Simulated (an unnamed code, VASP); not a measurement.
# Two plane-wave programs on SiSeS

File INCAR:

```
PREC     = Accurate       # precision mode
ENCUT    = 520            # plane-wave cutoff, eV
EDIFF    = 1E-6           # SCF threshold, eV
ISMEAR   = 0              # smearing method
SIGMA    = 0.01           # smearing width, eV
LREAL    = False          # projectors in reciprocal space
LASPH    = True           # aspherical terms in the spheres
NELM     = 60             # most SCF steps
ALGO     = Normal         # electronic algorithm
ISIF     = 2              # what is computed and relaxed
LWAVE    = False          # write WAVECAR
LCHARG   = False          # write CHGCAR
LDIPOL   = True         
IDIPOL   = 3            
DIPOL    = 0.5 0.5 0.309
GGA      = PE             # functional
NBANDS   = 15             # bands
```

The input KPOINTS:

```
Automatic mesh
0
Gamma
  6 6 1
```

POSCAR

```
SiSeS
1.0
    3.3923958128      0.0000000000      0.0000000000
   -1.6961979064      2.9379009536      0.0000000000
    0.0000000000      0.0000000000     29.1716634352
Si S Se
1 1 1
Direct
    0.0000000000      0.0000000000      0.3102008458
    0.3333333333      0.6666666667      0.3544682641
    0.6666666667      0.3333333333      0.2608866117
```

Input for the unnamed code:

```yaml
crystal:
  lattice:
    - [3.3923958128, 0.0, 0.0]
    - [-1.6961979064, 2.9379009536, 0.0]
    - [0.0, 0.0, 29.1716634352]
  atoms:
    - { symbol: Si, position: [0.0, 0.0, 0.3102008458] }
    - { symbol: S, position: [0.3333333333, 0.6666666667, 0.3544682641] }
    - { symbol: Se, position: [0.6666666667, 0.3333333333, 0.2608866117] }
  periodic: [true, true, false]
kpoints:
  mp_grid: { grid: [6, 6, 1] }
hamiltonian:
  xc: pbe
scf:
  occupations: { method: fixed }
output:
  optics:
    e_range: [0, 12]
    de: 0.05
    sigma: 0.1
    bands: { spectra_wanted_up_to: 12 }
```

Alike in both runs: task single point; functional PBE; k mesh 6 × 6 × 1; no spin polarisation.

```csv
,VASP,unnamed code
version,VASP 6.6.1,unnamed code
potentials or method,"VASP PAW PBE potentials, release 64 (Si, S, Se)","plane waves, PAW"
plane-wave cutoff (eV),520,420
occupations,"gaussian, width 0.01 eV",fixed
valence electrons in the cell,16,26
```

|  | VASP | unnamed code | unnamed code less VASP |
| --- | --- | --- | --- |
| gap on the k mesh at the Fermi level (eV) | 0.77 | 0.78 | +0.004 |

The two sets of potentials don't hold the same shells in valence.

A hybrid or GW would open this gap; PBE tends to underestimate it.

Time and hardware:

|  | unnamed code | VASP |
| --- | --- | --- |
| wall time | 13 s | not given |
| run on | 2 threads | 1 core |
| processor | AMD EPYC 7R13 (Zen 3) | AMD EPYC 9R45 (Zen 5) |
| launch command | `dft run input.yaml --threads 2 --pin off --max-ram 20275MiB --backend cpu --events-out ev --progress --plain --runs-dir out` | `mpirun -np 1 vasp_std > vasp.out` |

Each run was timed once on a shared host, so it is rough. A time includes anything else that the run computed. The unnamed code was a development build.
